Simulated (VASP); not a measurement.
ZnF2 (rutile) is relaxed at rising pressure, each step from the one before. Symmetry mostly holds the structure type, and other phases were not tried. The k-mesh is the same at every pressure.

Data:

```
CELL_PARAMETERS angstrom
      4.63633     0.00000     0.00000
      0.00000     4.63633     0.00000
      0.00000     0.00000     3.09282
ATOMIC_POSITIONS crystal
  Zn 0.00000 0.00000 0.00000
  Zn 0.50000 0.50000 0.50000
  F  0.30322 0.30322 0.00000
  F  0.80322 0.19678 0.50000
  F  0.19678 0.80322 0.50000
  F  0.69678 0.69678 0.00000
```

These are LDA (Ceperley-Alder, Perdew-Zunger), VASP's LDA PAW potentials (set 64) (plane waves; VASP) values and carry that method's errors. Numerical set-up: 620 eV cut-off, 5×5×7 Γ-centred mesh, Gaussian smearing of 0.050 eV, potentials Zn F.

```tsv
P (GPa)	V (Å³/atom)	H − H(0) (eV/atom)	space group	gap on the mesh (eV)	k-mesh
0	11.08	0.000	P4_2/mnm	3.39	5×5×7
5	10.69	0.341	P4_2/mnm	3.42	5×5×7
10	10.38	0.671	P4_2/mnm	3.46	5×5×7
20	9.87	1.304	P4_2/mnm	3.55	5×5×7
30	9.46	1.909	P4_2/mnm	3.64	5×5×7
45	8.98	2.773	P4_2/mnm	3.77	5×5×7
```

Pressures at which the relaxation failed are left out.

The compound is ZnF2 in the rutile structure.
